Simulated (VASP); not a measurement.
# From one sheet to two: SnS monolayer, part 2 of 6

What are the lattice, gap and band positions of SnS monolayer, and what does a second sheet change?

VASP 6.6.1, plane waves and PAW; the level of theory is named at each step.

So far. Step 2 (Relaxing the monolayer): The run ended after 20 ionic steps, 0.121 eV below its first step, once forces and stress met EDIFFG = -0.015.

## (3) A second relaxation

Level of this step: PBE with D3(BJ); plane waves and PAW (Sn, S) (VASP).

The plane waves were chosen for the start cell, so the relaxation is repeated from its end.

Contents of INCAR:

```
SYSTEM = SnS
PREC = Normal
ENCUT = 350
EDIFF = 1E-06
NELM = 120
ISMEAR = 0
SIGMA = 0.03
LREAL = .FALSE.
ALGO = Normal
GGA = PE
IVDW = 12
NBANDS = 16
LORBIT = 11
LWAVE = .FALSE.
LCHARG = .FALSE.
KPAR = 4
IBRION = 2
NSW = 30
ISIF = 3
EDIFFG = -0.015
POTIM = 0.4
IDIPOL = 3
LDIPOL = .TRUE.
DIPOL = 0.5 0.5 0.5
LATTICE_CONSTRAINTS = .TRUE. .TRUE. .FALSE.
```

Contents of POSCAR:

```
SnS
1.0
    4.3456146273      0.0000000000      0.0000000000
    0.0000000000      4.0676482876      0.0000000000
    0.0000000000      0.0000000000     22.0000000000
Sn S
2 2
Direct
    0.1064251893      0.0000000000      0.5667176399
    0.6064251893      0.5000000000      0.4332823601
    0.5135748107      0.5000000000      0.5498537267
    0.0135748107      0.0000000000      0.4501462733
```

Contents of KPOINTS:

```
Automatic mesh
0
Gamma
7 8 1
0 0 0
```

PAW data sets: Sn and S (PBE family, release 64).

The run is started by

```
mpirun -np 4 vasp_std
```

What it wrote:

```text
[... set-up lines as in an earlier step ...]
 entering main loop
       N       E                     dE             d eps       ncg     rms          rms(c)
DAV:   1     0.122655881052E+03    0.12266E+03   -0.49003E+03   640   0.625E+02
DAV:   2     0.172778831099E+01   -0.12093E+03   -0.11556E+03   976   0.134E+02
DAV:   3    -0.178822069663E+02   -0.19610E+02   -0.19398E+02   856   0.638E+01
DAV:   4    -0.184585842427E+02   -0.57638E+00   -0.57459E+00   864   0.138E+01
DAV:   5    -0.184718166990E+02   -0.13232E-01   -0.13228E-01   904   0.205E+00    0.767E+00
DAV:   6    -0.175833117648E+02    0.88850E+00   -0.20749E+00   856   0.690E+00    0.520E+00
DAV:   7    -0.175633244429E+02    0.19987E-01   -0.46847E-01   920   0.319E+00    0.211E+00
DAV:   8    -0.175486017079E+02    0.14723E-01   -0.69423E-02   888   0.126E+00    0.272E-01
DAV:   9    -0.175444643862E+02    0.41373E-02   -0.13778E-02   936   0.589E-01    0.124E-01
DAV:  10    -0.175423105405E+02    0.21538E-02   -0.22779E-03   904   0.231E-01    0.534E-02
DAV:  11    -0.175416357045E+02    0.67484E-03   -0.12797E-03   920   0.146E-01    0.440E-02
DAV:  12    -0.175422727981E+02   -0.63709E-03   -0.17505E-04   672   0.712E-02    0.201E-02
DAV:  13    -0.175429921754E+02   -0.71938E-03   -0.17372E-04   768   0.558E-02    0.187E-02
DAV:  14    -0.175433788294E+02   -0.38665E-03   -0.23099E-05   864   0.267E-02    0.105E-02
DAV:  15    -0.175436095612E+02   -0.23073E-03   -0.19065E-05   888   0.199E-02    0.430E-03
DAV:  16    -0.175437602724E+02   -0.15071E-03   -0.59959E-06   832   0.109E-02    0.239E-03
DAV:  17    -0.175437865126E+02   -0.26240E-04   -0.68066E-07   712   0.371E-03    0.797E-04
DAV:  18    -0.175438030600E+02   -0.16547E-04   -0.51944E-07   656   0.263E-03    0.286E-04
DAV:  19    -0.175438086448E+02   -0.55848E-05   -0.24408E-07   624   0.155E-03    0.296E-04
DAV:  20    -0.175438097676E+02   -0.11228E-05   -0.46294E-08   688   0.762E-04    0.185E-04
DAV:  21    -0.175438109310E+02   -0.11634E-05   -0.46044E-08   624   0.596E-04    0.291E-04
DAV:  22    -0.175438112352E+02   -0.30413E-06   -0.33457E-09   536   0.220E-04
   1 F= -.18438253E+02 E0= -.18438253E+02  d E =-.184383E+02
 curvature:   0.00 expect dE= 0.000E+00 dE for cont linesearch  0.000E+00
 trial: gam= 0.00000 g(F)=  0.147E-04 g(S)=  0.344E-04 ort = 0.000E+00 (trialstep = 0.100E+01)
 search vector abs. value=  0.492E-04
 reached required accuracy - stopping structural energy minimisation
```

The job ended after 9.8 s (4 MPI ranks of AMD EPYC 9R45, shared host; peak memory 0.91 GiB).

OUTCAR, selected parts (step 3):

```text
  LATTYP: Found a simple orthorhombic cell.
 ALAT       =     4.0676482876
 B/A-ratio  =     1.0683358835
 C/A-ratio  =     5.4085305426

 Found     20 irreducible k-points:

   ENCUT  =  350.0 eV  25.72 Ry    5.07 a.u.   6.63  6.20 33.56*2*pi/ulx,y,z

   NELECT =      20.0000    total number of electrons

 E-fermi :  -2.3056

 k-point     1 :       0.0000    0.0000    0.0000
  band No.  band energies     occupation
    ...
      6      -5.4218      2.00000
      7      -5.3530      2.00000
      8      -4.0609      2.00000
      9      -3.9611      2.00000
     10      -2.4824      2.00000
     11      -0.7165      0.00000
     12       0.8864      0.00000
     13       1.2775      0.00000
     14       1.5610      0.00000
     15       2.1438      0.00000
    ...

 k-point     2 :       0.1429    0.0000    0.0000
  band No.  band energies     occupation
    ...
      6      -5.2385      2.00000
      7      -5.1617      2.00000
      8      -4.0238      2.00000
      9      -3.5224      2.00000
     10      -2.6672      2.00000
     11      -0.5164      0.00000
     12       0.7146      0.00000
     13       0.9866      0.00000
     14       1.6149      0.00000
     15       1.6810      0.00000
    ...

 Edisp (eV)   -0.89444

  Total       0.04918    -0.03393    -0.04009     0.00000     0.00000     0.00000
  in kB       0.20262    -0.13979    -0.16518     0.00000     0.00000     0.00000
  external pressure =       -0.03 kB  Pullay stress =        0.00 kB

 POSITION                                       TOTAL-FORCE (eV/Angst)
 -----------------------------------------------------------------------------------
      0.46248      0.00000     12.46779        -0.001414      0.000000      0.000554
      2.63529      2.03382      9.53221        -0.001414      0.000000     -0.000554
      2.23180      2.03382     12.09678         0.001414      0.000000     -0.013657
      0.05899      0.00000      9.90322         0.001414      0.000000      0.013657
 -----------------------------------------------------------------------------------
    total drift:                                0.000852     -0.000000      0.000004

  FREE ENERGIE OF THE ION-ELECTRON SYSTEM (eV)
  ---------------------------------------------------
  free  energy   TOTEN  =       -18.4382530748 eV

  energy  without entropy=      -18.4382530748  energy(sigma->0) =      -18.43825307

 vacuum level on the upper side and lower side of the slab         2.163         2.163

[... 9 parts as in an earlier step ...]

[... 6 further parts left out ...]
```

Little changed from the start: no atom moved by 0.005 Å and no cell edge by 0.1 %.

This step gave:

```yaml
electronic_cycles: 22
```

The start already met the threshold, so nothing moved.

## (4) Vacuum level and density of states

A static run writes the electrostatic potential without exchange and correlation (LVHAR), which is flat in the vacuum and gives the level to count from. The dipole correction cancels the field that unlike faces would set up across the vacuum.

Contents of INCAR:

```
SYSTEM = SnS
PREC = Normal
ENCUT = 350
EDIFF = 1E-06
NELM = 120
ISMEAR = 0
SIGMA = 0.03
LREAL = .FALSE.
ALGO = Fast
GGA = PE
IVDW = 12
NBANDS = 16
LORBIT = 11
LWAVE = .FALSE.
LCHARG = .TRUE.
IDIPOL = 3
LDIPOL = .TRUE.
DIPOL = 0.5 0.5 0.5
LVHAR = .TRUE.
LVACPOTAV = .TRUE.
NEDOS = 1500
LELF = .TRUE.
```

POSCAR is that of step 3.

KPOINTS is that of step 3.

Contents of KPOINTS_OPT:

```
Line mode
14
Line-mode
Reciprocal
  0.00000000   0.00000000   0.00000000 GAMMA
 -0.50000000   0.00000000   0.00000000 X

 -0.50000000   0.00000000   0.00000000 X
 -0.50000000  -0.50000000   0.00000000 S

 -0.50000000  -0.50000000   0.00000000 S
  0.00000000  -0.50000000   0.00000000 Y

  0.00000000  -0.50000000   0.00000000 Y
  0.00000000   0.00000000   0.00000000 GAMMA

  0.00000000   0.00000000   0.00000000 GAMMA
 -0.50000000  -0.50000000   0.00000000 S
```

The run is started by

```
mpirun -np 4 vasp_std
```

What it wrote:

```text
[banner, memory and clock lines left out]
running    4 mpi-ranks, on    1 nodes
 distrk:  each k-point on    4 cores,    1 groups
 distr:  one band on    1 cores,    4 groups

 POSCAR found type information on POSCAR SnS
 POSCAR found :  2 types and       4 ions
 LDA part: xc-table for (Slater+PW92), standard interpolation
 POSCAR, INCAR and KPOINTS ok, starting setup
 FFT: planning ... GRIDC
 FFT: planning ... GRID_SOFT
 FFT: planning ... GRID
 WAVECAR not read
 entering main loop
       N       E                     dE             d eps       ncg     rms          rms(c)
DAV:   1     0.122655881051E+03    0.12266E+03   -0.49003E+03   640   0.625E+02
DAV:   2     0.172778831045E+01   -0.12093E+03   -0.11556E+03   976   0.134E+02
DAV:   3    -0.178822069668E+02   -0.19610E+02   -0.19398E+02   856   0.638E+01
DAV:   4    -0.184585842431E+02   -0.57638E+00   -0.57459E+00   864   0.138E+01
DAV:   5    -0.184718166995E+02   -0.13232E-01   -0.13228E-01   904   0.205E+00    0.767E+00
RMM:   6    -0.175865791239E+02    0.88524E+00   -0.14649E+00   680   0.496E+00    0.505E+00
RMM:   7    -0.175691383360E+02    0.17441E-01   -0.51084E-01   714   0.306E+00    0.218E+00
RMM:   8    -0.175476161452E+02    0.21522E-01   -0.82148E-02   741   0.154E+00    0.373E-01
RMM:   9    -0.175437465746E+02    0.38696E-02   -0.86147E-03   816   0.585E-01    0.122E-01
RMM:  10    -0.175421811105E+02    0.15655E-02   -0.51091E-03   822   0.346E-01    0.959E-02
RMM:  11    -0.175416338275E+02    0.54728E-03   -0.20034E-03   802   0.216E-01    0.574E-02
RMM:  12    -0.175424486100E+02   -0.81478E-03   -0.11458E-03   790   0.153E-01    0.561E-02
RMM:  13    -0.175429139929E+02   -0.46538E-03   -0.30626E-04   802   0.862E-02    0.218E-02
RMM:  14    -0.175432957370E+02   -0.38174E-03   -0.11935E-04   762   0.556E-02    0.936E-03
RMM:  15    -0.175436026756E+02   -0.30694E-03   -0.33579E-05   829   0.299E-02    0.432E-03
RMM:  16    -0.175437234438E+02   -0.12077E-03   -0.13207E-05   744   0.159E-02    0.322E-03
RMM:  17    -0.175437869795E+02   -0.63536E-04   -0.59866E-06   716   0.950E-03    0.123E-03
RMM:  18    -0.175438045402E+02   -0.17561E-04   -0.18496E-06   648   0.569E-03    0.873E-04
RMM:  19    -0.175438074573E+02   -0.29170E-05   -0.67398E-07   605   0.324E-03    0.428E-04
RMM:  20    -0.175438098037E+02   -0.23464E-05   -0.21363E-07   492   0.208E-03    0.152E-04
RMM:  21    -0.175438103219E+02   -0.51826E-06   -0.84012E-08   400   0.156E-03
|                                                                             |
|           W    W    AA    RRRRR   N    N  II  N    N   GGGG   !!!           |
|           W    W   A  A   R    R  NN   N  II  NN   N  G    G  !!!           |
|           W    W  A    A  R    R  N N  N  II  N N  N  G       !!!           |
|           W WW W  AAAAAA  RRRRR   N  N N  II  N  N N  G  GGG   !            |
|           WW  WW  A    A  R   R   N   NN  II  N   NN  G    G                |
|           W    W  A    A  R    R  N    N  II  N    N   GGGG   !!!           |
|                                                                             |
|     Did not find any points to average over, which means that no vacuum     |
|     field-free region was found. Please increase the size of  your cell     |
|     in the dimension of the dipole correction to obtain accurate            |
|     workfunction values.                                                    |
|                                                                             |

   1 F= -.18438252E+02 E0= -.18438252E+02  d E =-.335688E-11
 Start KPOINTS_OPT (optional k-point list driver)
k-point batch [1-20\70]
       N       E                     dE             ncg
DAV:   1    -0.411529426984E+03   -0.50956E+04      640
DAV:   2    -0.251951927243E+04   -0.21080E+04     1048
DAV:   3    -0.286871683371E+04   -0.34920E+03      856
DAV:   4    -0.287910061320E+04   -0.10384E+02      856
DAV:   5    -0.287928981093E+04   -0.18920E+00      864
DAV:   6    -0.287929666698E+04   -0.68560E-02      880
DAV:   7    -0.287929690025E+04   -0.23327E-03      880
DAV:   8    -0.287929691352E+04   -0.13269E-04      832
DAV:   9    -0.287929691407E+04   -0.54680E-06      576
[...]
k-point batch [61-70\70]
       N       E                     dE             ncg
DAV:   1     0.139896144015E+03   -0.38558E+04      320
DAV:   2    -0.104033720703E+04   -0.11802E+04      456
DAV:   3    -0.121728508895E+04   -0.17695E+03      432
DAV:   4    -0.122316083677E+04   -0.58757E+01      456
DAV:   5    -0.122327742778E+04   -0.11659E+00      432
DAV:   6    -0.122328170954E+04   -0.42818E-02      456
DAV:   7    -0.122328193757E+04   -0.22803E-03      432
DAV:   8    -0.122328195136E+04   -0.13792E-04      440
DAV:   9    -0.122328195212E+04   -0.75217E-06      368
```

Run time: 19 s. Hardware: 4 MPI ranks; peak memory 0.68 GiB.

Parts of OUTCAR (step 4):

```text
 Found     20 irreducible k-points:

   NELECT =      20.0000    total number of electrons

 E-fermi :  -2.3541

 k-point     1 :       0.0000    0.0000    0.0000
  band No.  band energies     occupation
    ...
      6      -5.4219      2.00000
      7      -5.3531      2.00000
      8      -4.0609      2.00000
      9      -3.9612      2.00000
     10      -2.4825      2.00000
     11      -0.7166      0.00000
     12       0.8863      0.00000
     13       1.2779      0.00000
     14       1.5612      0.00000
     15       2.1444      0.00000
    ...

 k-point     2 :       0.1429    0.0000    0.0000
  band No.  band energies     occupation
    ...
      6      -5.2385      2.00000
      7      -5.1618      2.00000
      8      -4.0239      2.00000
      9      -3.5225      2.00000
     10      -2.6673      2.00000
     11      -0.5165      0.00000
     12       0.7146      0.00000
     13       0.9865      0.00000
     14       1.6156      0.00000
     15       1.6809      0.00000
    ...

 Edisp (eV)   -0.89444

  Total       0.04892    -0.03422    -0.04033     0.00000     0.00000     0.00000
  in kB       0.20157    -0.14099    -0.16616     0.00000     0.00000     0.00000
  external pressure =       -0.04 kB  Pullay stress =        0.00 kB

 POSITION                                       TOTAL-FORCE (eV/Angst)
 -----------------------------------------------------------------------------------
      0.46248      0.00000     12.46779        -0.001403      0.000000      0.000546
      2.63529      2.03382      9.53221        -0.001403      0.000000     -0.000546
      2.23180      2.03382     12.09678         0.001403      0.000000     -0.013665
      0.05899      0.00000      9.90322         0.001403      0.000000      0.013665
 -----------------------------------------------------------------------------------
    total drift:                                0.000841      0.000000      0.000004

  FREE ENERGIE OF THE ION-ELECTRON SYSTEM (eV)
  ---------------------------------------------------
  free  energy   TOTEN  =       -18.4382521616 eV

  energy  without entropy=      -18.4382521616  energy(sigma->0) =      -18.43825216

 vacuum level on the upper side and lower side of the slab         2.236         2.236

[... 11 parts as in an earlier step ...]

[... 5 further parts left out ...]
```

Numbers from this step:

```
electronic cycles                                 : 21
Fermi energy                                      : -2.354 eV
least gap on mesh and path                        : 1.656 eV
least direct gap on mesh and path                 : 1.730 eV
vacuum levels                                     : 2.236, 2.236 eV
ionisation potentials of the upper and lower face : 4.718, 4.718 eV
electron affinities of the upper and lower face   : 3.063, 3.063 eV
```

Electronic bands along the path, in eV, zero at the valence-band top; v1 is the highest filled band, c1 the lowest empty one:

```
          point     v4     v3     v2     v1    c1    c2    c3    c4
              Γ  -2.87  -1.58  -1.48   0.00  1.77  3.37  3.76  4.04
0.46 of the way  -2.36  -1.51  -0.55  -0.43  2.26  2.52  3.43  3.69
              X  -1.80  -1.80  -0.33  -0.33  2.05  2.05  3.30  3.30
0.46 of the way  -2.08  -2.08  -0.88  -0.88  2.75  2.75  3.91  3.91
              S  -3.07  -3.07  -1.28  -1.28  3.59  3.59  4.42  4.42
0.46 of the way  -2.31  -2.31  -1.13  -1.13  2.81  2.81  3.97  3.97
              Y  -1.73  -1.73  -0.55  -0.55  1.94  1.94  3.01  3.01
0.46 of the way  -2.32  -1.48  -0.65  -0.42  2.27  2.37  3.32  3.61
              Γ  -2.87  -1.58  -1.48   0.00  1.77  3.37  3.76  4.04
0.46 of the way  -2.25  -1.49  -0.88  -0.30  2.33  2.90  2.99  4.11
              S  -3.07  -3.07  -1.28  -1.28  3.59  3.59  4.42  4.42
```

Of the projections kept (Sn, S), the largest for each band there; the rest of the weight can lie on other orbitals:

```
point      v4      v3       v2       v1       c1       c2       c3       c4
    Γ  S 0.66  S 0.77   S 0.77   S 0.62  Sn 0.90  Sn 0.86  Sn 0.70  Sn 0.84
    X  S 0.78  S 0.78  Sn 0.53  Sn 0.53  Sn 0.70  Sn 0.70  Sn 0.92  Sn 0.92
    S  S 0.59  S 0.59   S 0.52   S 0.52  Sn 0.82  Sn 0.82  Sn 0.55  Sn 0.55
    Y  S 0.82  S 0.82  Sn 0.63  Sn 0.63  Sn 0.71  Sn 0.71  Sn 0.89  Sn 0.89
    Γ  S 0.66  S 0.77   S 0.77   S 0.62  Sn 0.90  Sn 0.86  Sn 0.70  Sn 0.84
    S  S 0.59  S 0.59   S 0.52   S 0.52  Sn 0.82  Sn 0.82  Sn 0.55  Sn 0.55
```

Zero at the Fermi level. Table of planar average of the electrostatic potential by height:

height (Å), planar average of the electrostatic potential (eV) and a bar from the least value:
```
        0        4.6 ##############################
        1        4.6 ##############################
        2        4.6 ##############################
        3        4.6 ##############################
        4        4.6 ##############################
        5        4.6 ##############################
        6        4.6 ##############################
        7        4.6 ##############################
        8        4.0 #############################
        9       -2.9 ################
       10      -11.4 
       11        2.4 ##########################
       12      -11.4 
       13       -2.9 ################
       14        4.0 #############################
       15        4.6 ##############################
       16        4.6 ##############################
       17        4.6 ##############################
       18        4.6 ##############################
       19        4.6 ##############################
       20        4.6 ##############################
       21        4.6 ##############################
```

Density of states in the PAW spheres, an atom over height of the layer and energy from the Fermi level.

Ten even steps from '0' (0.00 states/eV) to '9' (0.92 states/eV), each cell a mean:
```
0000
0000
5665
5555
3333
3663
3993
3663
3663
5775
3333
2222
1111
0000
1001
1001
2112
7227
9229
8118
0000
0000
```
Columns: height of the layer (Å) from 9.5 to 12.5 (not evenly spaced); rows upwards: energy from the Fermi level (eV) from -7.9 to 0.5.

Valence density in the ca plane at fractional y = 0.000, with atoms of Sn and S within 0.2 Å of it. It is the smooth field of the valence electrons, not physical close to the nuclei.

Ten steps, logarithmic in the rise over the least value, from '0' (0.0 e/Å³) to '9' (1.1 e/Å³), each cell a mean:
```
22222222222222222346899999766667654332222222
22222222222222222345789997656666543332222222
22222222222222222334567776544555433322222222
22222222222222222334455554444444333222222222
22222222222222222333444444344444333222222222
22222222222222222333344444444554433322222222
22222222222222222333445544455665543322222222
22222222222222222334567765556666654332222222
22222222222222222335689987666556764332222222
22222222222222222346899999775006765432222222
22222222222222222346897699876556765332222222
```
Columns run along c (16.0 Å, from fractional 0.08 to 0.81 of the cell), rows up along a (4.3 Å). Atoms in or near the plane, at fractional coordinates: Sn at (0.57, 0.11), S at (0.45, 0.01).

ELF in the ca plane at fractional y = 0.000, with atoms of Sn and S within 0.2 Å of it. It is the smooth field of the valence electrons, not physical close to the nuclei.

Ten even steps from '0' (0.00) to '9' (0.99), each cell a mean:
```
00000000000000000036886678657899999975340000
00000000000010000013678887424688887631001000
00000000000000000001356764101234432100000000
00000000000000000000123321000000000000000000
00000000000000000000000000000000000000000000
00000000000000000000000000000111100000000000
00000000000000000000112221012345543100000000
00000000000000000002467764235788887632000000
00000000000000000025788887557899999874210000
00000000000000000147898788778999999986330000
00000000000002000147885378778999999986410000
```
Columns run along c (16.0 Å, from fractional 0.08 to 0.81 of the cell), rows up along a (4.3 Å). Atoms in or near the plane, at fractional coordinates: Sn at (0.57, 0.11), S at (0.45, 0.01).

The map of layer states is cut here 0.5 eV above the Fermi level, so it leaves out the states above that.

The vacuum level lies 4.72 eV above the highest filled level at the upper face; both faces agree, as the slab has next to no dipole.

The program found no field-free point at its default tolerance, but its printed level agrees with the flat part of the planar average.

[end of part 2 of 6]

[Lines on the potential files, build, host, timing and source positions are cut from VASP's logs without a mark.]

[Logs are printed without paths, hosts, clocks, repeated set-up lines and the standing remarks that a program may print on its own settings, such as how far it seeks lower states.]

[Hosts, paths, dates, database ids (printed as entryN), source tags and the programs' standing remarks are cut or masked in the printed files.]

[Runs that stopped without an error message from VASP are left out.]

[In band tables of VASP the shares of atoms and orbitals are scaled to a sum of 1 inside the atoms' spheres.]
